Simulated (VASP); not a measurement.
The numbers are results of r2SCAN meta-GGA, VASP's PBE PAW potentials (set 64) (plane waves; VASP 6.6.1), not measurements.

The input files of a VASP run:

### INCAR
```
! general
SYSTEM =ZrSe2
PREC   =Accurate
ENCUT  =400
LREAL  =.FALSE.
LASPH  =.TRUE.

! electronic loop
EDIFF  =1E-7
NELM   =100
ALGO   =Normal
LMAXMIX=4
LMIXTAU=.TRUE.

! smearing
ISMEAR =-5

! functional
METAGGA=R2SCAN

! ions
ISIF   =2

! output
LWAVE  =.FALSE.
LCHARG =.FALSE.
LORBIT =11
NEDOS  =601

! other
LEFG   =.TRUE.
```

KPOINTS:
```
K-points
0
Gamma
8 8 4
```

### KPOINTS_OPT
```
k-points along high-symmetry lines
6
Line-mode
Reciprocal
  0.000000   0.000000   0.000000 ! GAMMA
  0.500000  -0.000000   0.000000 ! M

  0.500000  -0.000000   0.000000 ! M
  0.333333   0.333333   0.000000 ! K

  0.333333   0.333333   0.000000 ! K
  0.000000   0.000000   0.000000 ! GAMMA

  0.000000   0.000000   0.000000 ! GAMMA
  0.000000   0.000000   0.500000 ! A

  0.000000   0.000000   0.500000 ! A
  0.500000  -0.000000   0.500000 ! L

  0.500000  -0.000000   0.500000 ! L
  0.333333   0.333333   0.500000 ! H

  0.333333   0.333333   0.500000 ! H
  0.000000   0.000000   0.500000 ! A

  0.500000  -0.000000   0.500000 ! L
  0.500000  -0.000000   0.000000 ! M

  0.333333   0.333333   0.500000 ! H
  0.333333   0.333333   0.000000 ! K
```

**POSCAR**
```
ZrSe2
3.8109850
  0.4999999997  -0.8660254649   0.0000000000
  0.4999999997   0.8660254649   0.0000000000
  0.0000000000   0.0000000000   1.6734985695
Zr Se
1 2
Cartesian
  0.0000000000   0.0000000000   0.0000000000
  0.4999999997   0.2886757323   0.4095689423
  0.4999999997  -0.2886757323   1.2639296273
```

POTCAR, in this order: Zr_sv Se (PBE.64 set). Program: vasp_std.

What VASP printed:

OUTCAR:
```
 ion  position               nearest neighbor table
   1  0.000  0.000  0.000-   2 2.70   3 2.70   3 2.70   2 2.70   3 2.70   2 2.70
   2  0.333  0.667  0.245-   1 2.70   1 2.70   1 2.70
   3  0.667  0.333  0.755-   1 2.70   1 2.70   1 2.70
  LATTYP: Found a hexagonal cell.
 ALAT       =     3.8109852011
 C/A-ratio  =     1.6734984812
 Subroutine PRICEL returns:
 Original cell was already a primitive cell.
 Subroutine GETGRP returns: Found 12 space group operations
The static configuration has the point symmetry D_3d.
The dynamic configuration has the point symmetry D_3d.
 Subroutine INISYM returns: Found 12 space group operations
 Subroutine IBZKPT returns following result:
 Found     35 irreducible k-points:

 Following reciprocal coordinates:
            Coordinates               Weight
  0.000000  0.000000  0.000000      1.000000
  0.125000  0.000000  0.000000      6.000000
  0.250000  0.000000  0.000000      6.000000
  0.375000 -0.000000  0.000000      6.000000
  0.500000  0.000000  0.000000      3.000000
  0.125000  0.125000  0.000000      6.000000
  0.250000  0.125000  0.000000     12.000000
  0.375000  0.125000  0.000000     12.000000
  0.250000  0.250000  0.000000      6.000000
  0.375000  0.250000  0.000000      6.000000
  0.000000  0.000000  0.250000      2.000000
  0.125000  0.000000  0.250000      6.000000
  0.000000  0.125000  0.250000      6.000000
  0.250000  0.000000  0.250000      6.000000
  0.000000  0.250000  0.250000      6.000000
  0.375000 -0.000000  0.250000      6.000000
 -0.000000  0.375000  0.250000      6.000000
  0.500000  0.000000  0.250000      6.000000
  0.125000  0.125000  0.250000     12.000000
  0.250000  0.125000  0.250000     12.000000
 -0.125000  0.375000  0.250000     12.000000
  0.375000  0.125000  0.250000     12.000000
...
```

### OSZICAR
```
       N       E                     dE             d eps       ncg     rms          rms(c)
DAV:   1     0.111043479716E+03    0.11104E+03   -0.10410E+04  1128   0.113E+03
DAV:   2    -0.569245943615E+02   -0.16797E+03   -0.16586E+03  1544   0.281E+02
DAV:   3    -0.653746781640E+02   -0.84501E+01   -0.84336E+01  2000   0.597E+01
DAV:   4    -0.655479584661E+02   -0.17328E+00   -0.17323E+00  1456   0.798E+00
DAV:   5    -0.655537334706E+02   -0.57750E-02   -0.57742E-02  1808   0.966E-01    0.149E+01
DAV:   6    -0.586468784199E+02    0.69069E+01   -0.95131E+00  1576   0.209E+01    0.550E+00
DAV:   7    -0.553790127257E+02    0.32679E+01   -0.22462E+00  1296   0.987E+00    0.194E+00
DAV:   8    -0.559400395241E+02   -0.56103E+00   -0.14768E+00  1464   0.718E+00    0.152E+00
DAV:   9    -0.557743715012E+02    0.16567E+00   -0.32000E-01  1280   0.450E+00    0.799E-01
DAV:  10    -0.561043937071E+02   -0.33002E+00   -0.42053E-01  1280   0.453E+00    0.536E-01
DAV:  11    -0.561035331166E+02    0.86059E-03   -0.13198E-02  1288   0.107E+00    0.215E-01
DAV:  12    -0.561105606271E+02   -0.70275E-02   -0.11969E-02  1368   0.677E-01    0.104E-01
DAV:  13    -0.561095866543E+02    0.97397E-03   -0.49378E-03  1120   0.721E-01    0.575E-02
DAV:  14    -0.561116526976E+02   -0.20660E-02   -0.10562E-03  1168   0.376E-01    0.305E-02
DAV:  15    -0.561121330344E+02   -0.48034E-03   -0.56513E-04  1560   0.166E-01    0.960E-03
DAV:  16    -0.561121063269E+02    0.26707E-04   -0.40690E-05  1456   0.552E-02    0.904E-03
DAV:  17    -0.561121164868E+02   -0.10160E-04   -0.14512E-05  1472   0.279E-02    0.476E-03
DAV:  18    -0.561121199041E+02   -0.34172E-05   -0.11312E-05  1160   0.279E-02    0.114E-03
DAV:  19    -0.561121219668E+02   -0.20627E-05   -0.37574E-07  1424   0.496E-03    0.514E-04
DAV:  20    -0.561121196463E+02    0.23205E-05   -0.17267E-07   792   0.372E-03    0.410E-04
DAV:  21    -0.561121198774E+02   -0.23110E-06   -0.48382E-08   712   0.144E-03    0.321E-04
DAV:  22    -0.561121203676E+02   -0.49023E-06   -0.17029E-08   624   0.120E-03    0.270E-04
DAV:  23    -0.561121199908E+02    0.37679E-06   -0.39862E-09   640   0.449E-04    0.158E-04
DAV:  24    -0.561121203040E+02   -0.31317E-06   -0.21476E-09   624   0.392E-04    0.581E-05
DAV:  25    -0.561121204251E+02   -0.12107E-06   -0.72528E-10   600   0.196E-04    0.291E-05
DAV:  26    -0.561121204675E+02   -0.42457E-07   -0.25847E-10   616   0.112E-04
   1 F= -.56112120E+02 E0= -.56112120E+02  d E =0.000000E+00
       N       E                     dE             ncg
       N       E                     dE             ncg
```

### OUTCAR
```
------------------------ aborting loop because EDIFF is reached ----------------------------------------
  FORCE on cell =-STRESS in cart. coord.  units (eV):
  Direction    XX          YY          ZZ          XY          YZ          ZX
  --------------------------------------------------------------------------------------
  Total       -0.0205041     -0.0205041      0.0282417      0.0000000     -0.0000000      0.0000000
  in kB       -0.4095284     -0.4095285      0.5640707      0.0000000     -0.0000000      0.0000000
  external PRESSURE =      -0.0849954 kB  Pullay stress =       0.0000000 kB
  volume of cell :       80.22
      direct lattice vectors                 reciprocal lattice vectors
     1.905492499 -3.300410056  0.000000000     0.262399354 -0.151496327  0.000000000
     1.905492499  3.300410056  0.000000000     0.262399354  0.151496327  0.000000000
     0.000000000  0.000000000  6.377677946     0.000000000  0.000000000  0.156796879
 POSITION                                       TOTAL-FORCE (eV/Angst)
 -----------------------------------------------------------------------------------
      0.00000      0.00000      0.00000        -0.000000     -0.000000      0.000000
      1.90549      1.10014      1.56086         0.000000     -0.000000      0.003945
      1.90549     -1.10014      4.81682         0.000000      0.000000     -0.003945
 -----------------------------------------------------------------------------------
    total drift:                               -0.000000      0.000000      0.000000
  FREE ENERGIE OF THE ION-ELECTRON SYSTEM (eV)
  ---------------------------------------------------
  free  energy   TOTEN  =       -56.1121204675 eV

  energy  without entropy=      -56.1121204675  energy(sigma->0) =      -56.11212047

 total charge

# of ion       s       p       d       tot
------------------------------------------
    1        2.161   6.010   1.384   9.554
    2        1.457   2.458   0.027   3.943
    3        1.457   2.458   0.027   3.943
--------------------------------------------------
tot          5.076  10.926   1.438  17.440

 Electric field gradients after diagonalization (V/A^2)
 (convention: |V_zz| > |V_xx| > |V_yy|)
----------------------------------------------------------------------
 ion       V_xx      V_yy      V_zz     asymmetry (V_yy - V_xx)/ V_zz
----------------------------------------------------------------------
   1      10.243    10.242   -20.485       0.000
   2       1.353     1.353    -2.706       0.000
   3       1.353     1.353    -2.706       0.000
```
(Selected blocks of OUTCAR.)

The compound is ZrSe2 in the 1T layered structure. It was relaxed first, which changed the volume by +6 %.
